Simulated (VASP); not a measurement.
# SmCl2 (R-3m) in VASP: single point with PBE+U

Aim: the single point of SmCl2 with PBE+U.

Everything below comes from runs of VASP 6.6.1. Logs are shortened: lines on timing, memory, paths and dates and some standing lists are left out, and cuts for length are marked.

## Step 1: The cell of the first run

It takes space group R-3m (No. 166, trigonal). The conventional cell has a = 4.378 Å, b = 4.378 Å, c = 19.856 Å, α = 90.00°, β = 90.00°, γ = 120.00°. Within 3.9 Å of Sm (site symmetry -3m) lie 6 Cl at 3.00 Å. Within 3.9 Å of Cl (site symmetry 3m) lie 3 Sm at 3.00 Å.

## Step 2: Single point, PBE+U, collinear spin, ferromagnetic start

The input, INCAR:

```
SYSTEM = SmCl2
PREC = Accurate ; ENCUT = 600
EDIFF = 1E-6 ; ISMEAR = 0
SIGMA = 0.05 ; LREAL = .False.
LASPH = .True. ; NELM = 200
ALGO = Normal ; ISIF = 2
LWAVE = .False. ; LCHARG = .False.
ISPIN = 2 ; MAGMOM = 6.45 -0.02 -0.02
LORBIT = 11 ; LMAXMIX = 6
LDAU = .True. ; LDAUTYPE = 2
LDAUL = 3 -1 ; LDAUU = 1 0
LDAUJ = 0 0 ; LDAUPRINT = 1
GGA = PE ; NBANDS = 26
GGA_COMPAT = .False.
```

The input, KPOINTS:

```
Automatic mesh
0
Gamma
  5 5 5
  0 0 0
```

The input, POSCAR:

```
SmCl2
1.0
    2.1892146500      1.2639436700      6.6188204000
   -2.1892146500      1.2639436700      6.6188204000
    0.0000000000     -2.5278873400      6.6188204000
Sm Cl
1 2
Direct
    0.0000000000      0.0000000000      0.0000000000
    0.2520000000      0.2520000000      0.2520000000
    0.7480000000      0.7480000000      0.7480000000
```

Potentials or basis: VASP PAW PBE potentials, release 64 (Sm, Cl).

Run with:

```bash
> cat potpaw_PBE.64/Sm/POTCAR potpaw_PBE.64/Cl/POTCAR > POTCAR
> mpirun -np 1 vasp_std > vasp.out
```

OUTCAR:

```text
SYSTEM = SmCl2
   PREC = Accurate
   ENCUT = 600
   EDIFF = 1E-6
   ISMEAR = 0
   LREAL = .False.
   LASPH = .True.
   NELM = 200
   ISIF = 2
   ISPIN = 2
   LORBIT = 11
   GGA = PE

 ion  position               nearest neighbor table
   1  0.000  0.000  0.000-   3 3.00   3 3.00   2 3.00   2 3.00   3 3.00   2 3.00
   2  0.252  0.252  0.252-   1 3.00   1 3.00   1 3.00
   3  0.748  0.748  0.748-   1 3.00   1 3.00   1 3.00

  LATTYP: Found a trigonal (rhomboedric) cell.
 ALAT       =     7.0851251134
 COS(alpha) =     0.8090535270

  Lattice vectors:

 A1 = (   2.1892146500,   1.2639436700,   6.6188204000)
 A2 = (  -2.1892146500,   1.2639436700,   6.6188204000)
 A3 = (   0.0000000000,  -2.5278873400,   6.6188204000)

Analysis of symmetry for initial positions (statically):
=====================================================================
 Subroutine PRICEL returns:
 Original cell was already a primitive cell.

 Routine SETGRP: Setting up the symmetry group for a
 trigonal (rhombohedral) supercell.

 Subroutine GETGRP returns: Found 12 space group operations
 (whereof 12 operations were pure point group operations)
 out of a pool of 12 trial point group operations.

The static configuration has the point symmetry D_3d.

Analysis of symmetry for dynamics (positions and initial velocities):
=====================================================================
 Subroutine PRICEL returns:
 Original cell was already a primitive cell.

 Routine SETGRP: Setting up the symmetry group for a
 trigonal (rhombohedral) supercell.

 Subroutine GETGRP returns: Found 12 space group operations
 (whereof 12 operations were pure point group operations)
 out of a pool of 12 trial point group operations.

The dynamic configuration has the point symmetry D_3d.

Analysis of structural, dynamic, and magnetic symmetry:
=====================================================================
 Subroutine PRICEL returns:
 Original cell was already a primitive cell.

 Routine SETGRP: Setting up the symmetry group for a
 trigonal (rhombohedral) supercell.

 Subroutine GETGRP returns: Found 12 space group operations
 (whereof 12 operations were pure point group operations)
 out of a pool of 12 trial point group operations.

The overall configuration has the point symmetry D_3d.

 Subroutine INISYM returns: Found 12 space group operations
 (whereof 12 operations are pure point group operations),
 and found     1 'primitive' translations

----------------------------------------------------------------------------------------

                                     Primitive cell

  volume of cell :     109.8874

  direct lattice vectors                    reciprocal lattice vectors
     2.189214650  1.263943670  6.618820400     0.228392405  0.131862417  0.050361441
    -2.189214650  1.263943670  6.618820400    -0.228392405  0.131862417  0.050361441
     0.000000000 -2.527887340  6.618820400     0.000000000 -0.263724833  0.050361441

  length of vectors
     7.085125113  7.085125113  7.085125115     0.268490340  0.268490340  0.268490339

  position of ions in fractional coordinates (direct lattice)
     0.000000000  0.000000000  0.000000000
     0.252000000  0.252000000  0.252000000
     0.748000000  0.748000000  0.748000000

  ion indices of the primitive-cell ions
   primitive index   ion index
                 1           1
                 2           2
                 3           3

----------------------------------------------------------------------------------------

 KPOINTS: Automatic mesh

Automatic generation of k-mesh.
 Grid dimensions read from file:
[... 73 lines left out ...]
   EFERMI =   0.00;   METHOD = LEGACY
   ISMEAR =     0;   SIGMA  =   0.05  broadening in eV -4-tet -1-fermi 0-gaus
   EFERMI_NEDOS =   21; number of points for ismear=-14 and -15
   IALGO  =     38    algorithm
   IMIX   =      4    mixing-type and parameters
     AMIX     =   0.40;   BMIX     =  1.00
     AMIX_MAG =   1.60;   BMIX_MAG =  1.00
  volume/ion in A,a.u.               =      36.63       247.19
  Fermi-wavevector in a.u.,A,eV,Ry     =   1.062020  2.006926 15.345821  1.127886
  Thomas-Fermi vector in A             =   2.197456
   LORBIT       =     11    0 simple, 1 ext, 2 COOP (PROOUT), +10 PAW based schemes
 LDA+U is selected, type is set to LDAUTYPE =  2
   angular momentum for each species LDAUL =     3   -1
   U (eV)           for each species LDAUU =   1.0  0.0
   J (eV)           for each species LDAUJ =   0.0  0.0
   GGA     = PE    functional components
   LHFCALC =     F    Hartree Fock is set to
   AEXX    =    0.0000 exact exchange contribution
   IVDW    =     0    specifies the selected vdW correction
   LEPSILON=     F    determine dielectric tensor
   LRPA    =     F    only Hartree local field effects (RPA)
 spin polarized calculation
 Gauss-broadening in eV      SIGMA  =   0.05
  energy-cutoff  :      600.00
  volume of cell :      109.89
 maximum number of plane-waves:      3687
 NGX is ok and might be reduce to    60
   NGX = 29   NGY = 29   NGZ = 29

atom =   1  type =  1  l = 3

 onsite density matrix

spin component  1

  0.5398  0.0000  0.0000  0.4737 -0.0000  0.0000  0.0000
  0.0000  0.9639 -0.0000 -0.0000 -0.0038  0.0000 -0.0000
  0.0000 -0.0000  0.9690  0.0000 -0.0000 -0.0038  0.0000
  0.4737 -0.0000  0.0000  0.4277 -0.0000  0.0000  0.0000
 -0.0000 -0.0038 -0.0000 -0.0000  0.9690  0.0000  0.0000
  0.0000  0.0000 -0.0038  0.0000  0.0000  0.9639  0.0000
  0.0000 -0.0000  0.0000  0.0000  0.0000  0.0000  0.9669

spin component  2

  0.0023  0.0000  0.0000 -0.0020 -0.0000 -0.0000  0.0000
  0.0000  0.0024 -0.0000  0.0000  0.0006 -0.0000  0.0000
  0.0000 -0.0000  0.0009 -0.0000  0.0000  0.0006 -0.0000
 -0.0020  0.0000 -0.0000  0.0018  0.0000  0.0000 -0.0000
 -0.0000  0.0006  0.0000  0.0000  0.0009  0.0000  0.0000
 -0.0000 -0.0000  0.0006  0.0000  0.0000  0.0024 -0.0000
  0.0000  0.0000 -0.0000 -0.0000  0.0000 -0.0000  0.0008

 occupancies and eigenvectors

  o =  0.0000  v =  0.0000  0.0000  0.0000  0.0000  0.0000  0.0000  0.0000 -0.6652  0.0000  0.0000 -0.7467 -0.0000  0.0000  0.0000      0.0000  0.0000  0.0000  0.0000  0.0000  0.0000  0.0000  0.0000  0.0000  0.0000  0.0000  0.0000  0.0000  0.0000
  o =  0.0007  v =  0.0000  0.0000  0.0000  0.0000  0.0000  0.0000  0.0000  0.0000  0.3213  0.0000  0.0000 -0.9470 -0.0000  0.0000      0.0000  0.0000  0.0000  0.0000  0.0000  0.0000  0.0000  0.0000  0.0000  0.0000  0.0000  0.0000  0.0000  0.0000
  o =  0.0007  v =  0.0000  0.0000  0.0000  0.0000  0.0000  0.0000  0.0000 -0.0000 -0.0000  0.9470  0.0000  0.0000 -0.3213  0.0000      0.0000  0.0000  0.0000  0.0000  0.0000  0.0000  0.0000  0.0000  0.0000  0.0000  0.0000  0.0000  0.0000  0.0000
  o =  0.0008  v =  0.0000  0.0000  0.0000  0.0000  0.0000  0.0000  0.0000 -0.0000 -0.0000 -0.0000  0.0000  0.0000  0.0000  1.0000      0.0000  0.0000  0.0000  0.0000  0.0000  0.0000  0.0000  0.0000  0.0000  0.0000  0.0000  0.0000  0.0000  0.0000
  o =  0.0026  v =  0.0000  0.0000  0.0000  0.0000  0.0000  0.0000  0.0000 -0.0000 -0.9470 -0.0000  0.0000 -0.3213 -0.0000 -0.0000      0.0000  0.0000  0.0000  0.0000  0.0000  0.0000  0.0000  0.0000  0.0000  0.0000  0.0000  0.0000  0.0000  0.0000
  o =  0.0026  v =  0.0000  0.0000  0.0000  0.0000  0.0000  0.0000  0.0000 -0.0000  0.0000 -0.3213  0.0000  0.0000 -0.9470  0.0000      0.0000  0.0000  0.0000  0.0000  0.0000  0.0000  0.0000  0.0000  0.0000  0.0000  0.0000  0.0000  0.0000  0.0000
  o =  0.0040  v =  0.0000  0.0000  0.0000  0.0000  0.0000  0.0000  0.0000 -0.7467  0.0000  0.0000  0.6652  0.0000  0.0000 -0.0000      0.0000  0.0000  0.0000  0.0000  0.0000  0.0000  0.0000  0.0000  0.0000  0.0000  0.0000  0.0000  0.0000  0.0000
  o =  0.0067  v =  0.6643 -0.0000 -0.0000 -0.7475  0.0000  0.0000  0.0000  0.0000  0.0000  0.0000  0.0000  0.0000  0.0000  0.0000      0.0000  0.0000  0.0000  0.0000  0.0000  0.0000  0.0000  0.0000  0.0000  0.0000  0.0000  0.0000  0.0000  0.0000
  o =  0.9608  v =  0.7475  0.0000 -0.0000  0.6643  0.0000 -0.0000 -0.0000  0.0000  0.0000  0.0000  0.0000  0.0000  0.0000  0.0000      0.0000  0.0000  0.0000  0.0000  0.0000  0.0000  0.0000  0.0000  0.0000  0.0000  0.0000  0.0000  0.0000  0.0000
  o =  0.9619  v =  0.0000 -0.8801  0.0000  0.0000 -0.4748  0.0000  0.0000  0.0000  0.0000  0.0000  0.0000  0.0000  0.0000  0.0000      0.0000  0.0000  0.0000  0.0000  0.0000  0.0000  0.0000  0.0000  0.0000  0.0000  0.0000  0.0000  0.0000  0.0000
  o =  0.9619  v = -0.0000 -0.0000 -0.4748 -0.0000 -0.0000 -0.8801  0.0000  0.0000  0.0000  0.0000  0.0000  0.0000  0.0000  0.0000      0.0000  0.0000  0.0000  0.0000  0.0000  0.0000  0.0000  0.0000  0.0000  0.0000  0.0000  0.0000  0.0000  0.0000
  o =  0.9669  v = -0.0000  0.0000 -0.0000  0.0000 -0.0000  0.0000  1.0000  0.0000  0.0000  0.0000  0.0000  0.0000  0.0000  0.0000      0.0000  0.0000  0.0000  0.0000  0.0000  0.0000  0.0000  0.0000  0.0000  0.0000  0.0000  0.0000  0.0000  0.0000
  o =  0.9711  v =  0.0000  0.4748  0.0000 -0.0000 -0.8801 -0.0000 -0.0000  0.0000  0.0000  0.0000  0.0000  0.0000  0.0000  0.0000      0.0000  0.0000  0.0000  0.0000  0.0000  0.0000  0.0000  0.0000  0.0000  0.0000  0.0000  0.0000  0.0000  0.0000
  o =  0.9711  v = -0.0000  0.0000 -0.8801 -0.0000 -0.0000  0.4748 -0.0000  0.0000  0.0000  0.0000  0.0000  0.0000  0.0000  0.0000      0.0000  0.0000  0.0000  0.0000  0.0000  0.0000  0.0000  0.0000  0.0000  0.0000  0.0000  0.0000  0.0000  0.0000

 number of electron      30.0000000 magnetization       6.0000239

 Free energy of the ion-electron system (eV)
  ---------------------------------------------------
  ext. energy  EPLUGINS =         0.00000000
  ---------------------------------------------------
  free energy    TOTEN  =       -19.64373387 eV

  energy without entropy =      -19.64373387  energy(sigma->0) =      -19.64373387

 E-fermi :   2.4710     XC(G=0):  -7.4095

 val. band max:        2.2427686064   @ k =   0.0000   0.0000   0.0000
 cond. band min:       3.0319139242   @ k =  -0.4000  -0.4000   0.2000
 fundamental gap:      0.7891453178
 Fermi energy:         2.4709915295

 spin component 1

 k-point     1 :       0.0000    0.0000    0.0000
  band No.  band energies     occupation
      1     -38.0586      1.00000
      2     -17.9584      1.00000
      3     -17.7987      1.00000
      4     -17.7987      1.00000
      5     -14.4876      1.00000
      6     -14.0983      1.00000
[... 540 lines left out ...]
     25       5.6948      0.00000
     26       6.7580      0.00000
 Fermi energy:         2.4709915295

 spin component 2

 k-point     1 :       0.0000    0.0000    0.0000
  band No.  band energies     occupation
      1     -35.3669      1.00000
      2     -16.1831      1.00000
      3     -15.8291      1.00000
      4     -15.8291      1.00000
      5     -14.4961      1.00000
      6     -13.9174      1.00000
[... 540 lines left out ...]
     25       7.2195      0.00000
     26       7.3585      0.00000

------------------------ aborting loop because EDIFF is reached ----------------------------------------

  FORCE on cell =-STRESS in cart. coord.  units (eV):
  Direction    XX          YY          ZZ          XY          YZ          ZX
  --------------------------------------------------------------------------------------
  -------------------------------------------------------------------------------------
  Total       -1.1735099     -1.1735099     -2.1118516      0.0000000      0.0000000      0.0000000
  in kB      -17.1099766    -17.1099766    -30.7911607      0.0000000      0.0000000      0.0000000
  external PRESSURE =     -21.6703713 kB  Pullay stress =       0.0000000 kB

 VOLUME and BASIS-vectors are now :
 -----------------------------------------------------------------------------
  energy-cutoff  :      600.00
  volume of cell :      109.89
      direct lattice vectors                 reciprocal lattice vectors
     2.189214650  1.263943670  6.618820400     0.228392405  0.131862417  0.050361441
    -2.189214650  1.263943670  6.618820400    -0.228392405  0.131862417  0.050361441
     0.000000000 -2.527887340  6.618820400     0.000000000 -0.263724833  0.050361441

 POSITION                                       TOTAL-FORCE (eV/Angst)
 -----------------------------------------------------------------------------------
      0.00000      0.00000      0.00000         0.000000      0.000000     -0.000000
      0.00000      0.00000      5.00383         0.000000      0.000000      0.653494
      0.00000      0.00000     14.85263         0.000000      0.000000     -0.653494
 -----------------------------------------------------------------------------------
    total drift:                               -0.000000      0.000000     -0.000000

  FREE ENERGIE OF THE ION-ELECTRON SYSTEM (eV)
  ---------------------------------------------------
  free  energy   TOTEN  =       -19.6437338665 eV

  energy  without entropy=      -19.6437338665  energy(sigma->0) =      -19.64373387

 total charge

# of ion       s       p       d       f       tot
--------------------------------------------------
    1        2.017   5.698   0.175   5.804  13.695
    2        1.594   3.537   0.000   0.000   5.130
    3        1.594   3.537   0.000   0.000   5.130
--------------------------------------------------
tot          5.205  12.771   0.175   5.804  23.956

 magnetization (x)

# of ion       s       p       d       f       tot
--------------------------------------------------
    1       -0.023  -0.103   0.031   5.782   5.688
    2       -0.001  -0.023   0.000   0.000  -0.024
    3       -0.001  -0.023   0.000   0.000  -0.024
--------------------------------------------------
tot         -0.025  -0.148   0.031   5.782   5.640
```

Wall time 7.9 min (1 thread of Intel Xeon 8481C, shared host); peak memory 0.72 GiB.

Results:

```yaml
Free_energy: -19.6437 eV
Pressure: -2.2 GPa
Largest_force: 0.653 eV/Å
Band_gap_on_the_k_mesh: 0.79 eV
Net_moment: 6.00 μB per cell
Site_moments: Sm +5.69; Cl -0.02 μB
Valence_electrons_inside_the_program's_atomic_spheres: Sm 13.70; Cl 5.13
```

Forces on the atoms (eV/Å):
```
Sm   0.000  0.000  0.000
Cl   0.000  0.000  0.653
Cl   0.000  0.000 -0.653
```

Eigenvalues of the final occupation matrices:
| site | spin | trace | eigenvalues |
| --- | --- | --- | --- |
| site 1 f | 1 | 5.80 | 0.01 0.96 0.96 0.96 0.97 0.97 0.97 |
| site 1 f | 2 | 0.01 | 0.00 0.00 0.00 0.00 0.00 0.00 0.00 |

Caveat: the magnetic or orbital state may not be the lowest; spin-orbit coupling is left out, which moves the levels of the heavy elements. The state reached can hang on the start; a lower one may exist.
